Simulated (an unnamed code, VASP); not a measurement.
## Cross-check of PbO2 between VASP and the unnamed code

One calculation is typed for both programs; each brings its own data sets. How far apart do they land? Of the first pair: The structure shown is the end of the unnamed-code relaxation below.

Calculated with the unnamed code; plane waves, with VASP 6.6.1 beside it; PBE.

### 1. The structure

The cell holds 3 atoms: 1 Pb and 2 O. Cell: a = 3.414 Å, b = 3.414 Å, c = 28.308 Å, α = 90.0°, β = 90.0°, γ = 120.0°. Vacuum lies along c.

Coordinates:

```cif
data_structure
_symmetry_space_group_name_H-M 'P 1'
_symmetry_Int_Tables_number 1
_cell_length_a 3.4141
_cell_length_b 3.4141
_cell_length_c 28.3080
_cell_angle_alpha 90.000
_cell_angle_beta 90.000
_cell_angle_gamma 120.000
_cell_volume 285.76
loop_
_atom_site_label
_atom_site_type_symbol
_atom_site_fract_x
_atom_site_fract_y
_atom_site_fract_z
_atom_site_occupancy
Pb1 Pb 0.00000 0.00000 0.35326 1
O2 O 0.33333 0.66667 0.39075 1
O3 O 0.66667 0.33333 0.31576 1
```

### 2. The unnamed code: relaxation, PBE

The unnamed code runs on its default PAW (the set named soft_2) files.

This run makes the geometry at which the two programs are then compared.

input.yaml reads:

```yaml
crystal:
  lattice:
    - [3.4141131924, 0.0, 0.0]
    - [-1.7070565962, 2.9567087561, 0.0]
    - [0.0, 0.0, 28.308]
  atoms:
    - { symbol: Pb, position: [0.0, 0.0, 0.3532570298] }
    - { symbol: O, position: [0.3333333333, 0.6666666667, 0.3907548784] }
    - { symbol: O, position: [0.6666666667, 0.3333333333, 0.3157591812] }
  periodic: [true, true, false]
kpoints:
  mp_grid: { grid: [9, 9, 1] }
hamiltonian:
  xc: pbe
scf:
  occupations: { method: gaussian, width: 0.02 }
output:
  forces: true
  stress: true
  eigenvalues: true
  write_density: true
  write_potential: true
  elf: true
  volumetric_format: npy
relax:
  adjacent_minimum: "off"
  f_tol: 0.005
  max_steps: 80
  cell: { stress_2d_tol: 0.02 }
```

Started as:

```
$ dft run input.yaml --threads 4 --pin off --max-ram 14336MiB --backend cpu --events-out ev --progress --plain --runs-dir out
```

Numbers of over 12 decimals in the logs are rounded to 6 here.

Log:

```text
Engine: dft, x86_64-unknown-linux-gnu
Pseudopotentials: kind: paw
Pseudopotential: Pb, paw, valence charge 14, recommended cutoff 420 eV (normal), Pb.paw
Pseudopotential: O, paw, valence charge 6, recommended cutoff 420 eV (normal), O.paw
Functional definition: PBE
  parameter kappa = 0.804
  parameter beta = 0.066725
  exchange = pbe_x(kappa = kappa, mu = beta*pi^2/3)
  correlation = pbe_c(beta = beta)
Crystal: 3 atoms, lattice volume = 285.756 Å³
Basis set: ecut = 420 eV, 5579 PW (Γ), exchange–correlation on 48×48×384 points (8 copies of the dense FFT grid, shifted against one another)
Bands: 17, of which v1, the nominal top of the filled ones, is band 13 counted from 1 (12 counted from 0)
Symmetry: 12 space group operations
Space group: P-3m1 (ITA 164), of the structure as read, at distance tolerance 6.6e-5 Å
k-points: 12 of 81
Non-local potential: Pb, projectors of the file, l = 0: 2, l = 1: 2, l = 2: 2, l = 3: 2
Non-local potential: O, projectors of the file, l = 0: 2, l = 1: 2, l = 2: 1
PAW form: soft (Blöchl's): semilocal exchange-correlation on the pseudo side does not see the compensation charge
PAW one-centre angular grid: Pb, 590 points (default); XC on 64 Gauss nodes
PAW one-centre angular grid: O, 110 points (default); XC on 64 Gauss nodes
Initial density: superposition of atomic densities (neutral atoms: chi_scale 0, normalization atom), corrected by the library's trained network
Initial wavefunctions: pseudopotential atomic-orbital guess
Functional: x = pbe(κ = 0.804, μ = 0.219515), c = pbe(β = 0.066725)
SCF iter   1: F=—  HF=-13038.434962 eV  |F-HF|=—  |Δ(HF+E_count)|=         —  Δρ=1.30e-3  dr2=4.00e-3  ethr=1.77e-3  ⟨swp⟩=13.4  Hψ=1997  notcnv=0
preconditioner: auto → none  [insulator: Δε(μ)=1.275 eV  Ē_g=16.236 eV  σ=0.020 eV  W_gap=1.00  n_scr=16 (ndim 8)  ℏωp=11.2 eV  f_vac=0.818  D(μ)=0.00/eV (n_scr^D=0)  ε∞_Penn≈1.5]
SCF iter   2: F=—  HF=-13038.436142 eV  |F-HF|=—  |Δ(HF+E_count)|=   1.18e-3  Δρ=8.35e-4  dr2=1.22e-3  ethr=1.54e-5  ⟨swp⟩=4.1  Hψ=713  notcnv=0
SCF iter   3: F=—  HF=-13038.436136 eV  |F-HF|=—  |Δ(HF+E_count)|=   5.87e-6  Δρ=3.33e-4  dr2=1.68e-4  ethr=4.71e-6  ⟨swp⟩=3.7  Hψ=482  notcnv=0
SCF iter   4: F=—  HF=-13038.436305 eV  |F-HF|=—  |Δ(HF+E_count)|=   1.68e-4  Δρ=1.16e-4  dr2=2.15e-5  ethr=6.48e-7  ⟨swp⟩=3.5  Hψ=487  notcnv=0
SCF iter   5: F=—  HF=-13038.436362 eV  |F-HF|=—  |Δ(HF+E_count)|=   5.76e-5  Δρ=2.18e-5  dr2=8.47e-7  ethr=8.29e-8  ⟨swp⟩=3.4  Hψ=473  notcnv=0  defer=1
iter 6 did not close the SCF: its close was put off until two iterations running show no level that it waits for move by more than its bar (scf_convergence_deferred on its scf_iter line)
SCF iter   6: F=-13038.436367 eV  HF=-13038.436367 eV  |F-HF|=5.40e-9  |Δ(HF+E_count)|=   5.05e-6  Δρ=1.69e-6  dr2=8.44e-9  ethr=3.85e-10  ⟨swp⟩=18.9  Hψ=2763  notcnv=0
iter 7 did not close the SCF: its close was put off until two iterations running show no level that it waits for move by more than its bar (scf_convergence_deferred on its scf_iter line)
SCF iter   7: F=-13038.436367 eV  HF=-13038.436367 eV  |F-HF|=2.42e-10  |Δ(HF+E_count)|=   9.39e-9  Δρ=4.53e-7  dr2=3.23e-10  ethr=3.25e-11  ⟨swp⟩=11.9  Hψ=1866  notcnv=0
SCF iter   8: F=-13038.436367 eV  HF=-13038.436367 eV  |F-HF|=1.49e-10  |Δ(HF+E_count)|=  7.64e-11  Δρ=9.42e-8  dr2=1.09e-11  ethr=1.24e-12  ⟨swp⟩=8.9  Hψ=1626  notcnv=0
SCF 1 converged in 8 iterations: F = -13038.436367 eV  dr2 = 1.09e-11
  greatest PAW one-centre occupation: 0.987 electrons in one spin orbital (limit 2), on the Pb atom at site 0 (counted from 0), in its partial waves of l = 2
relax step   1: F+E_penalty+E_count = -13038.43636724 eV  Δ(F+E_penalty+E_count) = +0.000e0 eV  max|allowed force component| = 3.512e-6 eV/Å  Δτ_max = 0.0000 Å  P = -0.003 N/m  Ω = 285.756 Å³  fix = [c, alpha, beta]  reactions: c -0.000 N/m  (8 SCF iters, dr2 threshold 1.00e-7 eV, accepted)
Initial density: handed on by an earlier stage of this run
Initial wavefunctions: pseudopotential atomic-orbital guess (no wavefunctions were taken with the density)
iter 1 solved again at ethr=6.25e-8 eV; its pass at ethr=3.10e-3 eV (dr2=1.62e-5 eV) is discarded
SCF iter   1: F=—  HF=-13038.436365 eV  |F-HF|=—  |Δ(HF+E_count)|=         —  Δρ=6.21e-7  dr2=8.26e-10  ethr=6.25e-8  ⟨swp⟩=7.2  Hψ=3064  notcnv=0
eigensolver tolerance schedule: the retry pair's looser diagonalisation over-reported the residual by 19656.85 of it (diagonalisation noise at 0.66 of the residual, at the tolerance the schedule requests for it); recorded, not acted on — ethr = c·dr2/N_el stays at c = 1.0e-1
preconditioner: auto → none  [insulator: Δε(μ)=1.284 eV  Ē_g=16.234 eV  σ=0.020 eV  W_gap=1.00  n_scr=16 (ndim 8)  ℏωp=11.2 eV  f_vac=0.817  D(μ)=0.00/eV (n_scr^D=0)  ε∞_Penn≈1.5]
SCF iter   2: F=—  HF=-13038.436367 eV  |F-HF|=—  |Δ(HF+E_count)|=   2.07e-6  Δρ=8.12e-7  dr2=1.56e-9  ethr=3.18e-12  ⟨swp⟩=7.2  Hψ=908  notcnv=0
SCF iter   3: F=—  HF=-13038.436367 eV  |F-HF|=—  |Δ(HF+E_count)|=  3.37e-10  Δρ=2.89e-7  dr2=1.93e-10  ethr=3.18e-12  ⟨swp⟩=2.3  Hψ=318  notcnv=0
SCF iter   4: F=—  HF=-13038.436367 eV  |F-HF|=—  |Δ(HF+E_count)|=  2.55e-11  Δρ=1.66e-7  dr2=6.22e-11  ethr=1.00e-12  ⟨swp⟩=2.3  Hψ=323  notcnv=0
SCF iter   5: F=-13038.436367 eV  HF=-13038.436367 eV  |F-HF|=5.82e-11  |Δ(HF+E_count)|=  2.55e-11  Δρ=1.32e-8  dr2=3.52e-13  ethr=1.00e-12  ⟨swp⟩=13.2  Hψ=1819  notcnv=0
SCF 2 converged in 5 iterations: F = -13038.436367 eV  dr2 = 3.52e-13
relax step   2: F+E_penalty+E_count = -13038.43636724 eV  Δ(F+E_penalty+E_count) = -1.637e-10 eV  max|allowed force component| = 3.080e-6 eV/Å  Δτ_max = 0.0000 Å  P = -0.003 N/m  Ω = 285.756 Å³  fix = [c, alpha, beta]  reactions: c -0.000 N/m  stress off target by 2.75e-3 N/m on what of the cell is left free  SCF on the basis re-selected at this cell (its energy is not comparable with the rows above)  (5 SCF iters)
basis re-selected at this cell: Δ(F+E_penalty+E_count) = -1.637e-10 eV, ΔP = +0.000 N/m vs the last step (what re-selecting the basis moved, of the pressure what is left beyond the Pulay correction that the steps carried, after the strain that the cell walked since its last selection, with what the two solves' SCF thresholds leave and, on support functions, any second-order correction that the steps lacked; it is no  [...]
WARN: The output density's exchange-correlation potential varies sharply where the density is thin. Do not read a vacuum level from v_tot or v_xc, or from such a field of the output density. On a cell that repeats whose density bears no net charge and no dipole along the vacuum's axis use v_es (v_loc + v_h of the components); under efield.dipole_correction with no amplitude use v_es + v_field, which holds any externa [...]
SCF converged after 5 iterations
Free energy (F): -13038.436367 eV
Harris-Foulkes:  -13038.436367 eV  (|F-HF|=5.82e-11)
Internal energy: -13038.436367 eV  (E = F + TS)
E sigma→0 (E₀):  -13038.436367 eV
Fermi energy:    -7.446250 eV
--- Per-component energies (eV) ---
  E_band       = -449.310917
  E_kinetic    = 637.310528
  E_local      = -38427.772992  (includes V_loc(G=0)·N_el)
  E_nonlocal   = 451.101216
  E_hartree    = 18813.403221
  E_xc         = -363.143882
  E_vxc        = -314.659710  (∫ρ·V_xc dr)
  E_paw        = -10731.700930  (= ΣΔE_a)
  E_vpaw       = -422.101154  (= ΣTr[D̂ρ^β])
  E_aug_tail   = 0.004715  (compensation charges beyond the density's cutoff)
  E_ewald      = 16582.361756
  E_smearing   = -0.000000  (= −TS)
  E_closure    = -0.000000  (closes the sum)
  Σ components = -13038.436367   (vs F -13038.436367, Δ=0.00e0)
--- Forces (eV/Å), atoms counted from 1 ---
  atom   1  Pb     0.00000000    -0.00000000     0.00000000
  atom   2  O      0.00000000     0.00000000     0.00000308
  atom   3  O      0.00000000    -0.00000000    -0.00000308
  max |Σ_I F_I| component: 4.63e-18 eV/Å
--- 2D stress c σ (N/m, compression-positive) ---
       -0.002755       0.000000       0.000000
       -0.000000      -0.002755       0.000000
        0.000000       0.000000       0.000000
  P = ½ c Tr σ = -0.0028 N/m
--- Band table (eV; the first three rows and the last of 12) ---
  k-point 0: bands = [... 9 lower, -9.2388, -8.6136, -8.4289, -8.4289, -6.8044, -2.9153, -0.3099, -0.1796]
  k-point 1: bands = [... 9 lower, -9.4134, -8.7982, -8.4129, -8.4020, -6.3955, -2.5217, -0.1908, 0.0389]
  k-point 2: bands = [... 9 lower, -9.8315, -9.0246, -8.3434, -8.3328, -5.6168, -1.7737, -0.0600, 0.6892]
  k-point 11: bands = [... 9 lower, -10.9925, -10.2834, -8.1702, -8.1702, -4.3202, 0.7584, 1.0964, 1.0964]
--- Relaxed structure (1 steps of the walk, 1 accepted, 1 SCFs on fresh bases) ---
  F+E_penalty+E_count = -13038.43636724 eV   max|allowed force component| = 3.080e-6 eV/Å   (the final SCF, on the basis selected at the relaxed cell)
  cell:  # Å, volume = 285.7562 Å³
    - [3.414113, 0.0, 0.0]
    - [-1.707057, 2.956709, 0.0]
    - [0.0, 0.0, 28.308]
  atoms:
    - { symbol: Pb, position: [0.0, 0.0, 0.353257] }
    - { symbol: O, position: [0.333333, 0.666667, 0.390755] }
    - { symbol: O, position: [0.666667, 0.333333, 0.315759] }
```

Wall time 2.7 s (4 threads of Intel Xeon Platinum 8375C at 2.90GHz (Ice Lake), shared host); peak memory 0.63 GiB.

### 3. VASP: single point, PBE, relaxed cell, pair 1

The same cell, functional, mesh and smearing now go to VASP, with its own data sets.

Lines of VASP's logs that name or quote its potential files are left out.

INCAR reads:

```
SYSTEM = PbO2
PREC = Accurate
ENCUT = 520
EDIFF = 1E-06
NELM = 120
ISMEAR = 0
SIGMA = 0.02
LREAL = .FALSE.
ALGO = Normal
GGA = PE
NBANDS = 19
LORBIT = 11
LWAVE = .FALSE.
LCHARG = .FALSE.
ISIF = 2
LDIPOL = .TRUE.
IDIPOL = 3
DIPOL = 0.5 0.5 0.353
LVHAR = .TRUE.
LASPH = .TRUE.
GGA_COMPAT = .FALSE.
EFERMI = MIDGAP
NELMDL = -8
```

POSCAR reads:

```
PbO2
1.0
    3.4141131924      0.0000000000      0.0000000000
   -1.7070565962      2.9567087561      0.0000000000
    0.0000000000      0.0000000000     28.3080000000
Pb O
1 2
Direct
    0.0000000000      0.0000000000      0.3532570298
    0.3333333333      0.6666666667      0.3907548784
    0.6666666667      0.3333333333      0.3157591812
```

KPOINTS reads:

```
Automatic mesh
0
Gamma
9 9 1
0 0 0
```

PAW data sets: Pb_d and O (PBE family, release 64).

Started as:

```
$ mpirun -np 1 vasp_std
```

Log:

```text
[banner, memory and clock lines left out]
running    1 mpi-ranks, on    1 nodes
 distrk:  each k-point on    1 cores,    1 groups
 distr:  one band on    1 cores,    1 groups

 POSCAR found type information on POSCAR PbO
 POSCAR found :  2 types and       3 ions
 LDA part: xc-table for (Slater+PW92), standard interpolation
 POSCAR, INCAR and KPOINTS ok, starting setup
 FFT: planning ... GRIDC
 FFT: planning ... GRID_SOFT
 FFT: planning ... GRID
 WAVECAR not read
 entering main loop
       N       E                     dE             d eps       ncg     rms          rms(c)
DAV:   1     0.270587008752E+03    0.27059E+03   -0.10450E+04   488   0.103E+03
DAV:   2     0.227719295445E+02   -0.24782E+03   -0.24099E+03   631   0.285E+02
DAV:   3    -0.170672533987E+02   -0.39839E+02   -0.38752E+02   564   0.134E+02
DAV:   4    -0.183545456366E+02   -0.12873E+01   -0.12862E+01   614   0.355E+01
DAV:   5    -0.183794655910E+02   -0.24920E-01   -0.24917E-01   560   0.460E+00
DAV:   6    -0.183805877710E+02   -0.11222E-02   -0.11222E-02   688   0.104E+00
DAV:   7    -0.183806054816E+02   -0.17711E-04   -0.17711E-04   589   0.757E-02
DAV:   8    -0.183806057438E+02   -0.26224E-06   -0.26210E-06   615   0.107E-02    0.949E+00
DAV:   9    -0.156988044245E+02    0.26818E+01   -0.14169E+01   696   0.444E+01    0.346E+00
DAV:  10    -0.156574291050E+02    0.41375E-01   -0.65751E-01   468   0.860E+00    0.198E+00
DAV:  11    -0.156469227919E+02    0.10506E-01   -0.21815E-01   591   0.484E+00    0.645E-01
DAV:  12    -0.156388442500E+02    0.80785E-02   -0.35329E-02   708   0.238E+00    0.132E-01
DAV:  13    -0.156397368044E+02   -0.89255E-03   -0.45550E-03   517   0.452E-01    0.666E-02
DAV:  14    -0.156397644401E+02   -0.27636E-04   -0.10375E-04   573   0.899E-02    0.334E-02
DAV:  15    -0.156397907756E+02   -0.26336E-04   -0.47200E-05   625   0.687E-02    0.832E-03
DAV:  16    -0.156398327675E+02   -0.41992E-04   -0.13693E-05   612   0.308E-02    0.844E-03
DAV:  17    -0.156399115942E+02   -0.78827E-04   -0.10271E-05   523   0.228E-02    0.612E-03
DAV:  18    -0.156399608432E+02   -0.49249E-04   -0.73882E-06   486   0.184E-02    0.168E-03
DAV:  19    -0.156399762074E+02   -0.15364E-04   -0.75949E-07   492   0.493E-03    0.105E-03
DAV:  20    -0.156399884269E+02   -0.12220E-04   -0.24627E-07   495   0.274E-03    0.641E-04
DAV:  21    -0.156399975688E+02   -0.91418E-05   -0.37283E-07   476   0.279E-03    0.572E-04
DAV:  22    -0.156399990653E+02   -0.14966E-05   -0.18824E-08   556   0.135E-03    0.276E-04
   1 F= -.15640001E+02 E0= -.15640001E+02  d E =0.000000E+00
```

From OUTCAR (step 3):

```text
ion  position               nearest neighbor table
   1  0.000  0.000  0.353-   3 2.24   2 2.24   3 2.24   2 2.24   3 2.24   2 2.24
   2  0.333  0.667  0.391-   1 2.24   1 2.24   1 2.24
   3  0.667  0.333  0.316-   1 2.24   1 2.24   1 2.24

  LATTYP: Found a hexagonal cell.
 ALAT       =     3.4141131924
 C/A-ratio  =     8.2914649880

 Subroutine GETGRP returns: Found 12 space group operations
 (whereof  6 operations were pure point group operations)

The static configuration has the point symmetry C_3v.
 The point group associated with its full space group is D_3d.

 Found     12 irreducible k-points:

   k-points           NKPTS =     12   k-points in BZ     NKDIM =     12   number of bands    NBANDS=     19

   dimension x,y,z NGX =    28 NGY =   28 NGZ =  216
   dimension x,y,z NGXF=    56 NGYF=   56 NGZF=  432

   ENCUT  =  520.0 eV  38.22 Ry    6.18 a.u.   6.35  6.35 52.63*2*pi/ulx,y,z

   NELECT =      26.0000    total number of electrons

 k-points in reciprocal lattice and weights: Automatic mesh
   0.00000000  0.00000000  0.00000000       0.012
   0.11111111  0.00000000  0.00000000       0.074
   0.22222222  0.00000000  0.00000000       0.074
   0.33333333  0.00000000  0.00000000       0.074
   0.44444444  0.00000000  0.00000000       0.074
   0.11111111  0.11111111  0.00000000       0.074
   0.22222222  0.11111111  0.00000000       0.148
   0.33333333  0.11111111  0.00000000       0.148
   0.44444444  0.11111111  0.00000000       0.074
   0.22222222  0.22222222  0.00000000       0.074
   0.33333333  0.22222222  0.00000000       0.148
   0.33333333  0.33333333  0.00000000       0.025

 dipolmoment           0.000000      0.000000      0.000002 electrons x Angstroem

 average (electrostatic) potential at core
       1-101.6857       2 -79.8197       3 -79.8197

 E-fermi :  -5.6669

 k-point     1 :       0.0000    0.0000    0.0000
  band No.  band energies     occupation
    ...
      9      -7.4545      2.00000
     10      -7.4545      2.00000
     11      -6.8263      2.00000
     12      -6.6465      2.00000
     13      -6.6465      2.00000
     14      -5.0352      0.00000
     15      -1.1316      0.00000
     16       1.4907      0.00000
     17       1.6261      0.00000
     18       1.8766      0.00000
    ...

 k-point     2 :       0.1111    0.0000    0.0000
  band No.  band energies     occupation
    ...
      9      -7.7397      2.00000
     10      -7.6295      2.00000
     11      -7.0156      2.00000
     12      -6.6238      2.00000
     13      -6.6191      2.00000
     14      -4.6256      0.00000
     15      -0.7383      0.00000
     16       1.6109      0.00000
     17       1.8443      0.00000
     18       2.0700      0.00000
    ...

 k-point     3 :       0.2222    0.0000    0.0000
  band No.  band energies     occupation
    ...
      9      -8.4679      2.00000
     10      -8.0483      2.00000
     11      -7.2385      2.00000
     12      -6.5598      2.00000
     13      -6.5421      2.00000
     14      -3.8466      0.00000
     15       0.0077      0.00000
     16       1.7279      0.00000
     17       2.4935      0.00000
     18       2.6219      0.00000
    ...

  Total        0.1005470      0.1005470      0.0118244      0.0000000     -0.0000000      0.0000000
  in kB        0.5637468      0.5637468      0.0662970      0.0000000     -0.0000000      0.0000000
  external PRESSURE =       0.3979302 kB  Pullay stress =       0.0000000 kB

  energy-cutoff  :      520.00
  volume of cell :      285.76
      direct lattice vectors                 reciprocal lattice vectors
     3.414113192  0.000000000  0.000000000     0.292901829  0.169106950  0.000000000
    -1.707056596  2.956708756  0.000000000     0.000000000  0.338213900  0.000000000
     0.000000000  0.000000000 28.308000000     0.000000000  0.000000000  0.035325703

 POSITION                                       TOTAL-FORCE (eV/Angst)
 -----------------------------------------------------------------------------------
      0.00000      0.00000     10.00000        -0.000000     -0.000000      0.000000
     -0.00000      1.97114     11.06149        -0.000000      0.000000      0.033699
      1.70706      0.98557      8.93851         0.000000     -0.000000     -0.033699
 -----------------------------------------------------------------------------------
    total drift:                                0.000000      0.000000      0.000023

  FREE ENERGIE OF THE ION-ELECTRON SYSTEM (eV)
  ---------------------------------------------------
  free  energy   TOTEN  =       -15.6400009016 eV

  energy  without entropy=      -15.6400009016  energy(sigma->0) =      -15.64000090

 vacuum level on the upper side and lower side of the slab         1.794         1.794

 total charge
# of ion       s       p       d       tot
------------------------------------------
    1        1.080   0.747   9.996  11.823
    2        1.591   3.322   0.000   4.913
    3        1.591   3.322   0.000   4.913
--------------------------------------------------
tot          4.261   7.392   9.996  21.649

[... 3 further parts left out ...]
```

The run ends at a pressure of 0.04 GPa, with forces up to 0.034 eV/Å.

### 4. Comparison

Known differences besides the potentials themselves: the unnamed code cuts the interaction across the vacuum, VASP repeats the sheet with a dipole correction (LDIPOL); the cutoff is 420 eV in the unnamed code and 520 eV in VASP. Total energies have different zeros and are not compared.

The two programs side by side:

```tsv
quantity	unnamed code	VASP	difference
gap on the k mesh (eV)	1.284	1.263	+0.021
```

The largest component of a force difference here is 34 meV/Å. A gap on the mesh is an upper bound, since the band edges may lie between its points; neither run holds spin-orbit coupling, which can move the band edges of a compound of Pb. Where the cell holds vacuum, a pressure given here is an average over it and none of the material.

### 5. The unnamed code: relaxation, PBE

The two programs are compared at the cell with which this relaxation starts, whose forces are those of its first step.

The structure compared here is the start of the unnamed-code relaxation; VASP solves that cell, so the two are compared at the walk's first step.

input.yaml reads:

```yaml
crystal:
  lattice:
    - [3.47, 0.0, 0.0]
    - [-1.735, 3.00511, 0.0]
    - [0.0, 0.0, 20.0]
  atoms:
    - { symbol: Pb, position: [0.0, 0.0, 0.5] }
    - { symbol: O, position: [0.333333, 0.666667, 0.55635] }
    - { symbol: O, position: [0.666667, 0.333333, 0.44365] }
  periodic: [true, true, false]
kpoints:
  mp_grid: { grid: [6, 6, 1] }
hamiltonian:
  xc: pbe
scf:
  occupations: { method: gaussian, width: 0.1 }
output:
  forces: true
  stress: true
  eigenvalues: true
relax:
  adjacent_minimum: "off"
  f_tol: 0.05
  max_steps: 80
  cell: { stress_2d_tol: 0.02 }
```

Started as:

```
$ dft run input.yaml --threads 4 --pin off --max-ram 14336MiB --backend cpu --events-out ev --progress --plain --runs-dir out
```

Log:

```text
[...]
--- Band table (eV; the first three rows and the last of 7) ---
[...]
--- Relaxed structure (6 steps of the walk, 6 accepted, 2 SCFs on fresh bases) ---
[...]
cell:  # Å, volume = 285.7562 Å³
    - [3.414113, 0, 0]
    - [-1.707057, 2.956709, 0]
    - [0, 0, 28.308]
  atoms:
    - { symbol: Pb, position: [0, 0, 0.353257] }
    - { symbol: O, position: [0.333333, 0.666667, 0.390755] }
    - { symbol: O, position: [0.666667, 0.333333, 0.315759] }
[key lines of the parts left out:]
SCF converged after 5 iterations
Free energy (F): -13038.436109 eV
Fermi energy:    -7.438044 eV
P = ½ c Tr σ = -0.0008 N/m
```

It took 6.9 s on 4 threads of Intel Xeon Platinum 8375C at 2.90GHz (Ice Lake), shared host; peak memory 0.59 GiB.

(Part 1 of 2 ends here.)

[Lines on the potential files, build, host, timing and source positions are cut from VASP's logs without a mark.]

[Logs are printed without paths, hosts, clocks, repeated set-up lines and the standing remarks that a program may print on its own settings, such as how far it seeks lower states.]

[Hosts, paths, dates, database ids (printed as entryN), source tags and the programs' standing remarks are cut or masked in the printed files.]

[VASP runs that did not converge can be left out without a line of their own.]
